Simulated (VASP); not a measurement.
Calculation: PBEsol GGA, VASP's PBE PAW potentials (set 64) (plane waves; VASP).

Input for VASP

File POSCAR:
```
Au
1
    2.8735067046     0.0000000051    -0.0000000000
   -1.4367538434     2.4885304691    -0.0000000000
   -0.0000000000     0.0000000000     9.4939497092
Au
4
Direct
  0.0000000000   0.0000000000   0.0000000000
  0.0000000000   0.0000000000   0.5000000000
  0.3333330000   0.6666670000   0.2500000000
  0.6666670000   0.3333330000   0.7500000000
```

### INCAR
```
SYSTEM = Au
PREC = Accurate
ENCUT = 400
EDIFF = 1E-7
NELM = 100
ALGO = Normal
LREAL = .FALSE.
LASPH = .TRUE.
ISMEAR = 0
SIGMA = 0.05
GGA = PS
LMAXMIX = 6
LWAVE = .FALSE.
LCHARG = .FALSE.
LORBIT = 11
ICHARG = 11
```

### KPOINTS
```
k-points along high-symmetry lines
10
Line-mode
Reciprocal
  0.000000   0.000000   0.000000 ! GAMMA
  0.500000   0.000000   0.000000 ! M

  0.500000   0.000000   0.000000 ! M
  0.333333   0.333333   0.000000 ! K

  0.333333   0.333333   0.000000 ! K
  0.000000   0.000000   0.000000 ! GAMMA

  0.000000   0.000000   0.000000 ! GAMMA
  0.000000   0.000000   0.500000 ! A

  0.000000   0.000000   0.500000 ! A
  0.500000   0.000000   0.500000 ! L

  0.500000   0.000000   0.500000 ! L
  0.333333   0.333333   0.500000 ! H

  0.333333   0.333333   0.500000 ! H
  0.000000   0.000000   0.500000 ! A

  0.500000   0.000000   0.500000 ! L
  0.500000   0.000000   0.000000 ! M

  0.333333   0.333333   0.500000 ! H
  0.333333   0.333333   0.000000 ! K
```

POTCAR, in this order: Au (PBE.64 set). Program: vasp_std. Read from the step before: CHGCAR.

The run wrote:

OUTCAR:
```
 ion  position               nearest neighbor table
   1  0.000  0.000  0.000-   3 2.90   4 2.90   4 2.90   3 2.90   4 2.90   3 2.90
   2  0.000  0.000  0.500-   3 2.90   4 2.90   4 2.90   3 2.90   4 2.90   3 2.90
   3  0.333  0.667  0.250-   1 2.90   2 2.90   1 2.90   2 2.90   1 2.90   2 2.90
   4  0.667  0.333  0.750-   1 2.90   2 2.90   1 2.90   2 2.90   1 2.90   2 2.90
  LATTYP: Found a hexagonal cell.
 ALAT       =     2.8735067046
 C/A-ratio  =     3.3039594771
 Subroutine PRICEL returns:
 Original cell was already a primitive cell.
 Subroutine GETGRP returns: Found 24 space group operations
The static configuration has the point symmetry D_3d.
 The point group associated with its full space group is D_6h.
The dynamic configuration has the point symmetry D_3d.
 Subroutine INISYM returns: Found 24 space group operations
   k-points           NKPTS =     90   k-points in BZ     NKDIM =     90   number of bands    NBANDS=     26
   number of dos      NEDOS =    301   number of ions     NIONS =      4
   total plane-waves  NPLWV =  25600
   dimension x,y,z NGX =    20 NGY =   20 NGZ =   64
   dimension x,y,z NGXF=    40 NGYF=   40 NGZF=  128
   ions per type =               4
   PREC   = accura    normal or accurate (medium, high low for compatibility)
   ISTART =      0    job   : 0-new  1-cont  2-samecut
   ICHARG =     11    charge: 1-file 2-atom 10-const
   ISPIN  =      1    spin polarized calculation?
   LNONCOLLINEAR =      F non collinear calculations
   LSORBIT =      F    spin-orbit coupling
   INIWAV =      1    electr: 0-lowe 1-rand  2-diag
   ENCUT  =  400.0 eV  29.40 Ry    5.42 a.u.   4.69  4.69 15.48*2*pi/ulx,y,z
   NELM   =    100;   NELMIN=  2; NELMDL= -5     # of ELM steps
   EDIFF  = 0.1E-06   stopping-criterion for ELM
   LREAL  =      F    real-space projection
   NLSPLINE    = F    spline interpolate recip. space projectors
   LMAXMIX     =    6 max onsite mixed and CHGCAR
   VOSKOWN=      0    Vosko Wilk Nusair interpolation
   EDIFFG = 0.1E-05   stopping-criterion for IOM
   NSW    =      0    number of steps for IOM
   NBLOCK =      1;   KBLOCK =      1    inner block; outer block
   IBRION =     -1    ionic relax: 0-MD 1-quasi-New 2-CG
   NFREE  =      0    steps in history (QN), initial steepest desc. (CG)
   ISIF   =      2    stress and relaxation
   ISYM   =      2    0-nonsym 1-usesym 2-fastsym
   TEIN   =    0.0    initial temperature
   TEBEG  =    0.0;   TEEND  =   0.0 temperature during run
   SMASS  =  -3.00    Nose mass-parameter (am)
   PSTRESS=    0.0 pullay stress
   NELECT =      44.0000    total number of electrons
   EFERMI =   0.00;   METHOD = LEGACY
   ISMEAR =     0;   SIGMA  =   0.05  broadening in eV -4-tet -1-fermi 0-gaus
   IALGO  =     38    algorithm
   LDIAG  =      T    sub-space diagonalisation (order eigenvalues)
   IMIX   =      4    mixing-type and parameters
     AMIX     =   0.40;   BMIX     =  1.00
     AMIX_MAG =   1.60;   BMIX_MAG =  1.00
     AMIN     =   0.10
   GGA     = PS    functional components
   VOSKOWN =     0    Vosko Wilk Nusair interpolation
   LHFCALC =     F    Hartree Fock is set to
   LHFONE  =     F    Hartree Fock one center treatment
   AEXX    =    0.0000 exact exchange contribution
   IVDW    =     0    specifies the selected vdW correction
   LEPSILON=     F    determine dielectric tensor
   LRPA    =     F    only Hartree local field effects (RPA)
  energy-cutoff  :      400.00
  volume of cell :       67.89
      direct lattice vectors                 reciprocal lattice vectors
     2.873506705  0.000000005  0.000000000     0.348006844  0.200921860  0.000000000
    -1.436753843  2.488530469  0.000000000    -0.000000001  0.401843583  0.000000000
     0.000000000  0.000000000  9.493949709     0.000000000  0.000000000  0.105330240
 k-point     1 :   0.0000 0.0000 0.0000  plane waves:    1267
 k-point     2 :   0.0556 0.0000 0.0000  plane waves:    1235
 k-point     3 :   0.1111 0.0000 0.0000  plane waves:    1238
 k-point     4 :   0.1667 0.0000 0.0000  plane waves:    1244
 k-point     5 :   0.2222 0.0000 0.0000  plane waves:    1234
 k-point     6 :   0.2778 0.0000 0.0000  plane waves:    1226
...
```

OSZICAR:
```
       N       E                     dE             d eps       ncg     rms          rms(c)
DAV:   1     0.246763671856E+03    0.24676E+03   -0.20026E+04  4792   0.132E+03
DAV:   2    -0.937772063369E+01   -0.25614E+03   -0.24390E+03  5192   0.309E+02
DAV:   3    -0.155086670141E+02   -0.61309E+01   -0.60644E+01  5232   0.464E+01
DAV:   4    -0.155643052044E+02   -0.55638E-01   -0.55514E-01  5006   0.452E+00
DAV:   5    -0.155650324333E+02   -0.72723E-03   -0.72718E-03  5034   0.521E-01
DAV:   6    -0.155650471517E+02   -0.14718E-04   -0.14717E-04  5052   0.672E-02
DAV:   7    -0.155650475623E+02   -0.41058E-06   -0.41135E-06  5084   0.944E-03
DAV:   8    -0.155650475765E+02   -0.14228E-07   -0.14287E-07  3376   0.145E-03
   1 F= -.15565048E+02 E0= -.15564108E+02  d E =-.187826E-02
```

### OUTCAR
```
 val. band max:        9.7044319097   @ k =   0.2778   0.0000   0.5000

 cond. band min:       9.8057881156   @ k =   0.1111   0.0000   0.0000



 k-point     1 :       0.0000    0.0000    0.0000
  band No.  band energies     occupation
      1      -0.6188      2.00000
      2       1.1509      2.00000
      3       1.1530      2.00000
      4       1.9374      2.00000
      5       4.4688      2.00000
      6       4.4838      2.00000
      7       4.5650      2.00000
      8       4.6276      2.00000
      9       4.6276      2.00000
     10       4.6507      2.00000
     11       4.6507      2.00000
     12       4.9203      2.00000
     13       4.9203      2.00000
     14       4.9815      2.00000
     15       4.9815      2.00000
     16       5.9072      2.00000
     17       5.9072      2.00000
     18       6.3801      2.00000
     19       6.3801      2.00000
     20       6.6973      2.00000
     21       6.6973      2.00000
     22       7.2910      2.00000
     23       7.2910      2.00000
     24       8.2176      2.00000
     25      12.2504      0.00000
     26      20.2385      0.00000

 k-point     2 :       0.0556    0.0000    0.0000
  band No.  band energies     occupation
      1      -0.5214      2.00000
      2       1.2435      2.00000
      3       1.2456      2.00000
      4       2.0186      2.00000
      5       4.3509      2.00000
      6       4.4258      2.00000
      7       4.5649      2.00000
      8       4.5899      2.00000
      9       4.6054      2.00000
     10       4.6867      2.00000
     11       4.7011      2.00000
     12       4.9159      2.00000
     13       4.9834      2.00000
     14       5.0249      2.00000
     15       5.0400      2.00000
     16       5.8214      2.00000
     17       5.8531      2.00000
     18       6.3984      2.00000
     19       6.4577      2.00000
     20       6.6887      2.00000
     21       6.7350      2.00000
     22       6.8128      2.00000
     23       7.3002      2.00000
...
```

The crystal is a metal: bands cross the Fermi level, so the "val. band max" and "cond. band min" lines don't mark a band gap. They only reflect the levels sampled along the path. The density is held fixed in this step, so its total energy and stress have no physical meaning. Unless said otherwise, spin-orbit coupling is left out, though it shifts the bands of the heavy elements here.

The structure was generated: Au was put into the dhcp type (P6_3/mmc), which need not be its known phase. It was relaxed first.
